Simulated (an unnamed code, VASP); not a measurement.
# V (V(110)): VASP beside the unnamed code, part 2 of 3

Aim: how closely do two programs agree when they are given the same cell, functional and k mesh?

VASP 6.6.1 and the unnamed code.

So far: Set-up; VASP: single point, PBE.

## (3) the unnamed code: single point, PBE

Level of this step: the unnamed code beside VASP: Kohn-Sham DFT, plane waves, PBE (unnamed code).

The unnamed code runs on its default PAW (the set named soft_2) files.

The same cell, functional, mesh and smearing now go to the unnamed code, which takes its cutoff from its data sets.

Input file input.yaml:

```yaml
crystal:
  lattice:
    - [2.1354624792, -1.51, 0.0]
    - [2.1354624792, 1.51, 0.0]
    - [0.0, 0.0, 30.8127748751]
  atoms:
    - { symbol: V, position: [0.0, 0.0, 0.2920866438], spin: 2.0 }
    - { symbol: V, position: [0.5, 0.5, 0.3613910959], spin: 2.0 }
    - { symbol: V, position: [0.0, 0.0, 0.4306955479], spin: 2.0 }
    - { symbol: V, position: [0.5, 0.5, 0.5], spin: 2.0 }
    - { symbol: V, position: [0.0, 0.0, 0.5693044521], spin: 2.0 }
    - { symbol: V, position: [0.5, 0.5, 0.6386089041], spin: 2.0 }
    - { symbol: V, position: [0.0, 0.0, 0.7079133562], spin: 2.0 }
hamiltonian:
  xc: pbe
  pseudopotentials: { kind: paw }
magnetization:
  spin_polarized: true
kpoints:
  mp_grid: { grid: [10, 10, 1] }
scf:
  occupations: { method: methfessel_paxton, width: 0.02 }
  n_extra_bands: 14
efield:
  axis: 3
  dipole_correction: true
  ramp_width: 0.04
output:
  forces: true
  eigenvalues: true
```

Started as:

```
> dft run input.yaml --threads 4 --pin off --max-ram 9216MiB --backend cpu --events-out ev --progress --plain --runs-dir out
```

Numbers of over 12 decimals in the logs are rounded to 6 here.

Output:

```text
Warning: the band count 60 (scf.n_extra_bands) hosts the net moment |M| = 14.0000 μB (N_el = 91) but caps the reachable moment at 2·n_bands − N_el = 29.0000 μB, below the 63 bands that the automatic rule leaves for it — a moment growing past the seed, or the majority channel's smearing tail, pins there with fewer empty majority states than that count leaves; raise or omit scf.n_extra_bands unless the cap is intended
scf.n_extra_bands = 14 over 46 filled bands (N_el = 91.0): the run solves 60 bands
Engine: dft, x86_64-unknown-linux-gnu
Pseudopotentials: kind: paw
Pseudopotential: V, paw, valence charge 13, recommended cutoff 420 eV (normal), V.paw
Functional definition: PBE
  parameter kappa = 0.804
  parameter beta = 0.066725
  exchange = pbe_x(kappa = kappa, mu = beta*pi^2/3)
  correlation = pbe_c(beta = beta)
Crystal: 7 atoms, lattice volume = 198.715 Å³
Basis set: ecut = 420 eV, 3845 PW (Γ), exchange–correlation on 36×36×432 points (8 copies of the dense FFT grid, shifted against one another)
Bands: 60, of which v1, the nominal top of the filled ones, is band 46 counted from 1 (45 counted from 0)
Symmetry: 4 space group operations
k-points: 31 of 100
Non-local potential: V, projectors of the file, l = 0: 3, l = 1: 2, l = 2: 3, l = 3: 1
PAW form: soft (Blöchl's): semilocal exchange-correlation on the pseudo side does not see the compensation charge
PAW one-centre angular grid: V, 590 points (default); XC on 64 Gauss nodes
Initial density: superposition of atomic densities (neutral atoms: chi_scale 0, normalization atom)
Starting moments: Σ|m| = 14 μB on 7 of 7 sites
Initial wavefunctions: pseudopotential atomic-orbital guess
Functional: x = pbe(κ = 0.804, μ = 0.219515), c = pbe(β = 0.066725)
SCF iter   1: F=—  HF=-20392.077041 eV  |F-HF|=—  |Δ(HF+E_count)|=         —  Δρ=1.11e-1 (↑1.11e-1 ↓7.03e-2)  dr2=6.98e1  dr2_m=1.38e1  M=1.890 μB ∫|m|=2.216 μB  β_m=0.35  ethr=3.10e-3  p=0.000 e·Å  D=3.95e-13 V/Å  ΔV_dip=-0.00 eV  dr2_dipole=3.61e-10  V_vac-E_F(+/−)=8.52/8.52 eV  ⟨swp⟩=8.9  Hψ=17818  notcnv=0
Mixer restart at iter 1: flushing history
efield: sawtooth ramp at fractional position 0.9800 (placed from the atoms, in the widest stretch of the axis that holds none; the zero of the levels goes with the place), width 0.0400; the density the first Hamiltonian is built on has a dipole p = 0.000 e·Å; the dipole correction subtracts the counter field D = 3.95e-13 V/Å, which shifts the + side's vacuum level by -0.00 eV against the − side's; the planar-averaged density in the ramp window peaks in size at 2.9e-6 e/Å³
preconditioner: auto → LDOS  [metal: Δε(μ)=0.004 eV  Ē_g=4.239 eV  σ=0.020 eV  W_gap=0.12  n_scr=22 (ndim 8)  ℏωp=15.6 eV  f_vac=0.456  D(μ)=7.44/eV (n_scr^D=44)]
spin=Collinear: LDOS preconditioning applied to the charge; magnetization (m = ρ↑ − ρ↓) channel mixes plain (no charge-response kernel on spin).
SCF iter   2: F=—  HF=-20385.060326 eV  |F-HF|=—  |Δ(HF+E_count)|=    7.02e0  Δρ=6.15e-2 (↑6.15e-2 ↓5.44e-2)  dr2=1.75e1  dr2_m=5.82e0  M=2.106 μB ∫|m|=2.318 μB  β_m=0.50  ethr=3.10e-3  p=-0.000 e·Å  D=-1.99e-7 V/Å  ΔV_dip=0.00 eV  dr2_dipole=9.63e-8  V_vac-E_F(+/−)=6.83/6.83 eV  ⟨swp⟩=3.4  Hψ=8269  notcnv=0  defer=344
density mixer auto → msr1: a metal under ldos (density of states about μ 3.28 of a free-electron gas's, 22 screened modes)
SCF iter   3: F=—  HF=-20385.052721 eV  |F-HF|=—  |Δ(HF+E_count)|=   7.60e-3  Δρ=2.57e-2 (↑2.57e-2 ↓1.89e-2)  dr2=4.76e0  dr2_m=8.63e-1  M=0.680 μB ∫|m|=0.861 μB  β_m=0.58  ethr=3.10e-3  p=-0.000 e·Å  D=-4.99e-6 V/Å  ΔV_dip=0.00 eV  dr2_dipole=2.10e-9  V_vac-E_F(+/−)=4.23/4.23 eV  ⟨swp⟩=3.7  Hψ=6947  notcnv=0  defer=338
SCF iter   4: F=—  HF=-20384.841080 eV  |F-HF|=—  |Δ(HF+E_count)|=   2.12e-1  Δρ=1.42e-2 (↑1.42e-2 ↓1.26e-2)  dr2=7.23e-1  dr2_m=3.12e-1  M=0.480 μB ∫|m|=0.616 μB  β_m=0.79  ethr=3.10e-3  p=-0.000 e·Å  D=-7.19e-7 V/Å  ΔV_dip=0.00 eV  dr2_dipole=5.49e-10  V_vac-E_F(+/−)=4.59/4.59 eV  ⟨swp⟩=2.3  Hψ=4851  notcnv=0  defer=303
SCF iter   5: F=—  HF=-20384.818563 eV  |F-HF|=—  |Δ(HF+E_count)|=   2.25e-2  Δρ=4.20e-3 (↑4.20e-3 ↓1.50e-3)  dr2=6.22e-2  dr2_m=7.71e-3  M=0.139 μB ∫|m|=0.210 μB  β_m=0.72  ethr=7.94e-4  p=-0.000 e·Å  D=-1.50e-5 V/Å  ΔV_dip=0.00 eV  dr2_dipole=3.47e-7  V_vac-E_F(+/−)=4.77/4.77 eV  ⟨swp⟩=2.5  Hψ=5219  notcnv=0  defer=302
SCF iter   6: F=—  HF=-20384.811009 eV  |F-HF|=—  |Δ(HF+E_count)|=   7.55e-3  Δρ=1.42e-3 (↑7.85e-4 ↓1.42e-3)  dr2=5.09e-3  dr2_m=1.69e-3  M=0.111 μB ∫|m|=0.168 μB  β_m=0.78  ethr=6.83e-5  p=-0.000 e·Å  D=-1.69e-6 V/Å  ΔV_dip=0.00 eV  dr2_dipole=8.19e-11  V_vac-E_F(+/−)=4.83/4.83 eV  ⟨swp⟩=3.4  Hψ=8011  notcnv=0  defer=298
SCF iter   7: F=—  HF=-20384.811137 eV  |F-HF|=—  |Δ(HF+E_count)|=   1.29e-4  Δρ=5.72e-4 (↑5.72e-4 ↓5.62e-4)  dr2=2.70e-3  dr2_m=5.22e-4  M=0.073 μB ∫|m|=0.112 μB  β_m=0.80  ethr=5.59e-6  p=-0.000 e·Å  D=-3.13e-6 V/Å  ΔV_dip=0.00 eV  dr2_dipole=2.16e-9  V_vac-E_F(+/−)=4.81/4.81 eV  ⟨swp⟩=3.4  Hψ=7388  notcnv=0  defer=301
[...]
SCF iter  23: F=—  HF=-20384.810267 eV  |F-HF|=—  |Δ(HF+E_count)|=   2.30e-8  S|Δr|=    0.00e0  Δρ=2.29e-6 (↑1.97e-6 ↓2.29e-6)  dr2=2.14e-8  dr2_m=2.61e-9  M=-0.000 μB ∫|m|=0.001 μB  β_m=0.81  ethr=4.48e-11  p=0.000 e·Å  D=3.19e-9 V/Å  ΔV_dip=-0.00 eV  dr2_dipole=1.47e-11  V_vac-E_F(+/−)=4.84/4.84 eV  ⟨swp⟩=4.0  Hψ=9526  notcnv=0
SCF iter  24: F=—  HF=-20384.810267 eV  |F-HF|=—  |Δ(HF+E_count)|=   2.59e-9  S|Δr|=    0.00e0  Δρ=9.36e-7 (↑7.32e-7 ↓9.36e-7)  dr2=1.44e-8  dr2_m=3.82e-10  M=0.000 μB ∫|m|=0.000 μB  β_m=0.73  ethr=2.36e-11  p=0.000 e·Å  D=1.45e-9 V/Å  ΔV_dip=-0.00 eV  dr2_dipole=1.64e-13  V_vac-E_F(+/−)=4.84/4.84 eV  ⟨swp⟩=3.0  Hψ=7881  notcnv=0
SCF iter  25: F=—  HF=-20384.810267 eV  |F-HF|=—  |Δ(HF+E_count)|=  5.35e-10  S|Δr|=    0.00e0  Δρ=6.07e-7 (↑5.31e-7 ↓6.07e-7)  dr2=3.19e-9  dr2_m=2.55e-10  M=0.000 μB ∫|m|=0.000 μB  β_m=0.72  ethr=1.59e-11  p=0.000 e·Å  D=1.22e-9 V/Å  ΔV_dip=-0.00 eV  dr2_dipole=9.41e-13  V_vac-E_F(+/−)=4.84/4.84 eV  ⟨swp⟩=2.1  Hψ=6800  notcnv=0
SCF iter  26: F=—  HF=-20384.810267 eV  |F-HF|=—  |Δ(HF+E_count)|=  6.48e-10  S|Δr|=    0.00e0  Δρ=3.44e-7 (↑3.33e-7 ↓3.44e-7)  dr2=4.73e-11  dr2_m=1.97e-10  M=0.000 μB ∫|m|=0.000 μB  β_m=0.86  ethr=3.50e-12  p=0.000 e·Å  D=1.45e-9 V/Å  ΔV_dip=-0.00 eV  dr2_dipole=1.71e-13  V_vac-E_F(+/−)=4.84/4.84 eV  ⟨swp⟩=2.0  Hψ=6806  notcnv=0
SCF iter  27: F=—  HF=-20384.810267 eV  |F-HF|=—  |Δ(HF+E_count)|=  9.24e-10  S|Δr|=    0.00e0  Δρ=2.88e-7 (↑2.66e-7 ↓2.88e-7)  dr2=9.51e-11  dr2_m=1.20e-10  M=0.000 μB ∫|m|=0.000 μB  β_m=0.93  ethr=1.00e-12  p=-0.000 e·Å  D=-1.67e-9 V/Å  ΔV_dip=0.00 eV  dr2_dipole=2.10e-12  V_vac-E_F(+/−)=4.84/4.84 eV  ⟨swp⟩=2.0  Hψ=6758  notcnv=0
SCF iter  28: F=—  HF=-20384.810267 eV  |F-HF|=—  |Δ(HF+E_count)|=  2.95e-10  S|Δr|=    0.00e0  Δρ=2.84e-7 (↑2.22e-7 ↓2.84e-7)  dr2=1.38e-10  dr2_m=9.41e-11  M=0.000 μB ∫|m|=0.000 μB  β_m=0.97  ethr=1.00e-12  p=0.000 e·Å  D=3.57e-10 V/Å  ΔV_dip=-0.00 eV  dr2_dipole=1.98e-12  V_vac-E_F(+/−)=4.84/4.84 eV  ⟨swp⟩=2.0  Hψ=6448  notcnv=0
SCF iter  29: F=-20384.810267 eV  HF=-20384.810267 eV  |F-HF|=4.73e-11  |Δ(HF+E_count)|=  3.27e-10  S|Δr|=    0.00e0  Δρ=2.38e-7 (↑2.38e-7 ↓1.76e-7)  dr2=1.94e-10  dr2_m=5.43e-11  M=0.000 μB ∫|m|=0.000 μB  ethr=1.00e-12  p=-0.000 e·Å  D=-8.45e-10 V/Å  ΔV_dip=0.00 eV  dr2_dipole=3.40e-13  V_vac-E_F(+/−)=4.84/4.84 eV  ⟨swp⟩=2.0  Hψ=6771  notcnv=0
SCF 1 converged in 29 iterations: F = -20384.810267 eV  dr2 = 1.94e-10
  greatest PAW one-centre occupation: 1.000 electrons in one spin orbital (limit 2), on the V atom at site 5 (counted from 0), in its partial waves of l = 0
WARN: the starting moments were not kept: the SCF closed with an absolute magnetisation of 3.3e-4 μB, where they sum to 14 μB in size (7 sites). That is at most 0.1 of that sum. Measured as dr2_m measures the in/out step, that magnetisation stands 1.0e-8 eV from none, at or under the dr2_threshold of 1.0e-7 eV: it is no larger than a step whose dr2_m would equal this threshold. The system may hold no moment; this SCF [...]
this state was not tested for a lower state beside it, because cold or Methfessel-Paxton smearing, or corrected tetrahedra, fill the levels in a way that the test cannot read (fill_not_monotonic; see scf.lower_state_search)
SCF converged after 29 iterations
Magnetization: 0.0000 μB (45.5000 up, 45.5000 down)
Absolute magnetization: 0.0003 μB (∫|ρ↑−ρ↓|, with the PAW one-centre terms)
Spin contamination: 0.0000 ħ² per cell (⟨S²⟩ above its minimum at these occupations)
Per-site moments (μB) at R_I (Å): [(7.596454927071111e-5, 1.078851), (3.161726705648617e-5, 1.078851), (1.945767273123575e-5, 1.078851), (-8.174557795770954e-6, 1.078851), (9.451831425796027e-6, 1.078851), (-6.133187905537718e-5, 1.078851), (-3.629891017175765e-5, 1.078851)]
Free energy (F): -20384.810267 eV
Harris-Foulkes:  -20384.810267 eV  (|F-HF|=4.73e-11)
Internal energy: -20384.810566 eV  (E = F + TS)
E sigma→0 (E₀):  -20384.810342 eV
Entropy (-TS):   0.000298 eV (0.043 meV/atom)
Fermi energy:    5.476190 eV
Dipole field:    D = -0.000001 V/Å  (p = -0.000001 e·Å, saw-weighted, corrected)
Work function:   Φ+ = 4.8351 eV   Φ− = 4.8350 eV
Levels:          The Fermi level and band energies are counted from a zero that moves with the ramp; work functions are not
--- Per-component energies (eV) ---
  E_band       = -2022.386448
  E_kinetic    = 2344.792886
  E_local      = -166611.330772  (includes V_loc(G=0)·N_el)
  E_nonlocal   = -317.384447
  E_hartree    = 82548.291396
  E_xc         = -908.679142
  E_vxc        = -1151.531331  (∫ρ·V_xc dr)
  E_paw        = -7788.622867  (= ΣΔE_a)
  E_vpaw       = -1383.517150  (= ΣTr[D̂ρ^β])
  E_aug_tail   = 0.001865  (compensation charges beyond the density's cutoff)
  E_efield     = 0.000000  (sawtooth field / dipole correction)
  E_vefield    = 0.000000  (∫n·V_field dr)
  E_ewald      = 70348.120515
  E_smearing   = 0.000298  (= −TS)
  E_closure    = 0.000000  (closes the sum)
  Σ components = -20384.810267   (vs F -20384.810267, Δ=0.00e0)
--- Forces (eV/Å), atoms counted from 1 ---
  atom   1  V      0.00000000     0.00000000     0.56873228
  atom   2  V      0.00000000     0.00000000    -0.35584138
  atom   3  V      0.00000000     0.00000000    -0.13302836
  atom   4  V      0.00000000     0.00000000    -0.00000010
  atom   5  V      0.00000000     0.00000000     0.13302863
  atom   6  V      0.00000000     0.00000000     0.35584146
  atom   7  V      0.00000000     0.00000000    -0.56873267
  max |Σ_I F_I| component: 1.54e-7 eV/Å
--- Band table (eV; the first three rows and the last of 62) ---
  k-point 0 ↑: bands = [... 42 lower, 5.5536, 5.5611, 5.6387, 5.7360, 5.7748, 5.8208, 5.9516, 6.2181, ... 10 higher]
  k-point 1 ↑: bands = [... 42 lower, 5.3870, 5.4055, 5.5200, 5.6456, 5.6878, 5.8226, 5.9444, 6.0196, ... 10 higher]
  k-point 2 ↑: bands = [... 42 lower, 5.0921, 5.2247, 5.2494, 5.3216, 5.3500, 5.4369, 5.5276, 6.4260, ... 10 higher]
  k-point 30 ↓: bands = [... 42 lower, 5.4423, 5.8116, 6.2315, 6.9512, 6.9826, 7.0656, 7.1355, 7.2716, ... 10 higher]
```

Elapsed: 36 s, on 4 threads of AMD EPYC 9R14 (Zen 4), shared host; peak memory 0.98 GiB; 2.3 min of CPU time.

## (4) Differences

Known differences besides the PAW data sets themselves: the data sets hold 91 valence electrons in the unnamed code (default PAW (the set named soft_2) files) and 35 in VASP; the cutoff is 420 eV in the unnamed code and 350 eV in VASP (PREC = Normal); VASP leaves aspherical gradient terms in its spheres out (LASPH is not set), the unnamed code keeps them. Total energies have different zeros and are not compared.

Both answers:

```
                                   quantity  unnamed  VASP  difference
 work function, lower of the two faces (eV)    4.84  4.80       +0.04
work function, higher of the two faces (eV)    4.84  4.80       +0.04
```

Forces (eV/Å; atoms numbered as in POSCAR):

```
atom       unnamed x, y, z          VASP x, y, z
  V1   0.000, 0.000, 0.569   0.000, 0.000, 0.695
  V2  0.000, 0.000, -0.356  0.000, 0.000, -0.350
  V3  0.000, 0.000, -0.133  0.000, 0.000, -0.132
  V4   0.000, 0.000, 0.000   0.000, 0.000, 0.000
  V5   0.000, 0.000, 0.133   0.000, 0.000, 0.132
  V6   0.000, 0.000, 0.356   0.000, 0.000, 0.350
  V7  0.000, 0.000, -0.569  0.000, 0.000, -0.695
```

The forces differ by 39 meV/Å r.m.s., which is 16.0 % of the r.m.s. force of 0.24 eV/Å (both taken over all components).

## (5) Further runs

The difference is large enough to ask for its cause, so further runs change the set-up of one program at a time, as the table lists.

```
                                        run  r.m.s. force difference (% of the r.m.s. force)
                                   as above                                               16
   unnamed's larger PAW set (cutoff 930 eV)                                               16
norm-conserving potentials (cutoff 1143 eV)                                               16
```

Wall times of the further runs, in the table's order: the unnamed code 86 s and the unnamed code 2.5 min, on 4 threads of AMD EPYC 9R14 (Zen 4), shared host.

## (6) VASP: single point, LDA

With cell and atoms fixed, the geometry can't cause a difference; cores, projectors, grids and the points listed under the comparison can.

Input file INCAR:

```
SYSTEM = V
PREC = Normal
ENCUT = 350
EDIFF = 1E-06
NELM = 120
ISMEAR = 1
SIGMA = 0.1
LREAL = .FALSE.
ALGO = Normal
GGA = CA
NBANDS = 28
ISPIN = 2
MAGMOM = 2 2 2 2 2 2 2
LMAXMIX = 4
LORBIT = 11
LWAVE = .FALSE.
LCHARG = .FALSE.
KPAR = 4
IDIPOL = 3
LDIPOL = .TRUE.
DIPOL = 0.5 0.5 0.5
LVHAR = .TRUE.
LVACPOTAV = .TRUE.
```

Input file POSCAR:

```
V
1.0
    2.1354624792     -1.5100000000      0.0000000000
    2.1354624792      1.5100000000      0.0000000000
    0.0000000000      0.0000000000     30.8127748751
V
7
Direct
    0.0000000000      0.0000000000      0.2920866438
    0.5000000000      0.5000000000      0.3613910959
    0.0000000000      0.0000000000      0.4306955479
    0.5000000000      0.5000000000      0.5000000000
    0.0000000000      0.0000000000      0.5693044521
    0.5000000000      0.5000000000      0.6386089041
    0.0000000000      0.0000000000      0.7079133562
```

Input file KPOINTS:

```
Automatic mesh
0
Gamma
10 10 1
0 0 0
```

PAW data sets: V (PBE family, release 64).

Started as:

```
> mpirun -np 4 vasp_std
```

Output:

```text
[banner, memory and clock lines left out]
running    4 mpi-ranks, on    1 nodes
[...]
|                                                                             |
|               ----> ADVICE to this user running VASP <----                  |
|                                                                             |
|     You enforced a specific xc type in the INCAR file but a different       |
|     [... a line on the potential file left out ...]
|     I HOPE YOU KNOW WHAT YOU ARE DOING!                                     |
|                                                                             |

 LDA part: xc-table for (Slater(with rela. corr.)+CA(PZ))
 , standard interpolation
 POSCAR, INCAR and KPOINTS ok, starting setup
[...]
entering main loop
       N       E                     dE             d eps       ncg     rms          rms(c)
DAV:   1     0.216579545576E+03    0.21658E+03   -0.95978E+03  3480   0.900E+02
DAV:   2    -0.432840347971E+02   -0.25986E+03   -0.24454E+03  3488   0.249E+02
DAV:   3    -0.747012096050E+02   -0.31417E+02   -0.28594E+02  5340   0.106E+02
DAV:   4    -0.769950766831E+02   -0.22939E+01   -0.22264E+01  5484   0.383E+01
[...]
DAV:  40    -0.667496308491E+02   -0.64403E-05   -0.28185E-06  3628   0.130E-02    0.586E-02
DAV:  41    -0.667496334885E+02   -0.26393E-05   -0.11547E-06  2836   0.740E-03    0.527E-02
DAV:  42    -0.667496338304E+02   -0.34193E-06   -0.73105E-07  2672   0.620E-03
 [... a notice as in an earlier step ...]

   1 F= -.66749634E+02 E0= -.66749198E+02  d E =-.130891E-02  mag=    -0.0037
```

Hardware: 4 MPI ranks of AMD EPYC 9R45 (Zen 5), shared host.

From OUTCAR (step 6):

```text
  Total      -14.4483212    -12.9193046    -11.1440100      0.0000000      0.0000000      0.0000000
  in kB     -116.4925820   -104.1645691    -89.8508883      0.0000000      0.0000000      0.0000000
  external PRESSURE =    -103.5026798 kB  Pullay stress =       0.0000000 kB

 POSITION                                       TOTAL-FORCE (eV/Angst)
 -----------------------------------------------------------------------------------
      0.00000      0.00000      9.00000        -0.000000      0.000000      1.136779
      2.13546      0.00000     11.13546         0.000000      0.000000     -0.373003
      0.00000      0.00000     13.27092        -0.000000      0.000000     -0.083054
      2.13546      0.00000     15.40639        -0.000000      0.000000      0.000000
      0.00000      0.00000     17.54185        -0.000000      0.000000      0.083054
      2.13546      0.00000     19.67731         0.000000      0.000000      0.373003
      0.00000      0.00000     21.81277        -0.000000      0.000000     -1.136779
 -----------------------------------------------------------------------------------
    total drift:                                0.000000      0.000000      0.000000

  FREE ENERGIE OF THE ION-ELECTRON SYSTEM (eV)
  ---------------------------------------------------
  free  energy   TOTEN  =       -66.7496338304 eV

  energy  without entropy=      -66.7483249208  energy(sigma->0) =      -66.74919753

 magnetization (x)
# of ion       s       p       d       tot
------------------------------------------
    1       -0.000  -0.000  -0.001  -0.001
    2        0.000   0.000   0.000   0.000
    3       -0.000  -0.000  -0.001  -0.001
    4       -0.000  -0.000  -0.000  -0.000
    5       -0.000  -0.000  -0.001  -0.001
    6        0.000   0.000   0.000   0.000
    7       -0.000  -0.000  -0.001  -0.001
--------------------------------------------------
tot         -0.000  -0.000  -0.003  -0.003

[... 2 parts as in an earlier step ...]

[... 1 further part left out ...]
[key lines of the parts left out:]
E-fermi :   0.2725
```

The PAW data sets were made with PBE, though LDA sets exist; this is a small mismatch.

## (7) the unnamed code: single point, LDA

The same cell, functional (in two slightly different forms), mesh and smearing now go to the unnamed code, which takes its cutoff from its data sets.

input.yaml: that of step 3 with these lines changed.

```diff
@@ -14,3 +14,3 @@
 hamiltonian:
-  xc: pbe
+  xc: lda
   pseudopotentials: { kind: paw }
@@ -21,3 +21,3 @@
 scf:
-  occupations: { method: methfessel_paxton, width: 0.02 }
+  occupations: { method: methfessel_paxton, width: 0.1 }
   n_extra_bands: 14
@@ -30 +30,5 @@
   eigenvalues: true
+  write_density: true
+  write_potential: true
+  elf: true
+  volumetric_format: npy
```

Started as:

```
> dft run input.yaml --threads 4 --pin off --max-ram 9216MiB --backend cpu --events-out ev --progress --plain --runs-dir out
```

Output:

```text
[...]
Crystal: 7 atoms, lattice volume = 198.715 Å³
Basis set: ecut = 420 eV, 3845 PW (Γ)
Bands: 60, of which v1, the nominal top of the filled ones, is band 46 counted from 1 (45 counted from 0)
Symmetry: 4 space group operations
k-points: 31 of 100
[...]
k-point 1 ↑: bands = [... 42 lower, 5.1186, 5.1362, 5.2295, 5.3558, 5.3960, 5.5890, 5.6541, 5.7306, ... 10 higher]
  k-point 2 ↑: bands = [... 42 lower, 4.8028, 4.9589, 4.9611, 5.0427, 5.1051, 5.1480, 5.2447, 6.1342, ... 10 higher]
  k-point 30 ↓: bands = [... 42 lower, 5.1582, 5.5553, 5.9494, 6.6563, 6.6986, 6.7845, 6.8592, 6.9681, ... 10 higher]
[key lines of the parts left out:]
SCF converged after 20 iterations
Magnetization: 0.0000 μB (45.5000 up, 45.5000 down)
Free energy (F): -20020.304569 eV
Fermi energy:    5.193609 eV
Dipole field:    D = -0.000000 V/Å  (p = -0.000000 e·Å, saw-weighted, corrected)
Work function:   Φ+ = 5.0573 eV   Φ− = 5.0573 eV
```

Run time: 38 s. Hardware: 4 threads; peak memory 0.97 GiB; 2.4 min of CPU time.

For the work function top, step 4 gave 4.84 eV; this run, with LDA and smearing width 0.1 eV, gives 5.06 eV (+5 %).

## (8) Comparison

What differs besides the data sets and the points named for the pairs above, as far as they apply: the two LDA forms differ slightly; the unnamed code makes its cores anew for this functional, VASP keeps those of its PBE data sets. Total energies have different zeros and are not compared.

The two programs side by side:

```
                                   quantity  unnamed  VASP  difference
 work function, lower of the two faces (eV)    5.06  5.05       +0.01
work function, higher of the two faces (eV)    5.06  5.05       +0.01
```

Forces (eV/Å; atoms numbered as in POSCAR):

```
atom       unnamed x, y, z          VASP x, y, z
  V1   0.000, 0.000, 1.077   0.000, 0.000, 1.137
  V2  0.000, 0.000, -0.367  0.000, 0.000, -0.373
  V3  0.000, 0.000, -0.089  0.000, 0.000, -0.083
  V4   0.000, 0.000, 0.000   0.000, 0.000, 0.000
  V5   0.000, 0.000, 0.089   0.000, 0.000, 0.083
  V6   0.000, 0.000, 0.367   0.000, 0.000, 0.373
  V7  0.000, 0.000, -1.077  0.000, 0.000, -1.137
```

The forces differ by 19 meV/Å r.m.s., which is 5.1 % of the r.m.s. force of 0.37 eV/Å (both taken over all components).

(Part 2 of 3 ends here.)

[Lines on the potential files, build, host, timing and source positions are cut from VASP's logs without a mark.]

[Logs are printed without paths, hosts, clocks, repeated set-up lines and the standing remarks that a program may print on its own settings, such as how far it seeks lower states.]

[Hosts, paths, dates, database ids (printed as entryN), source tags and the programs' standing remarks are cut or masked in the printed files.]
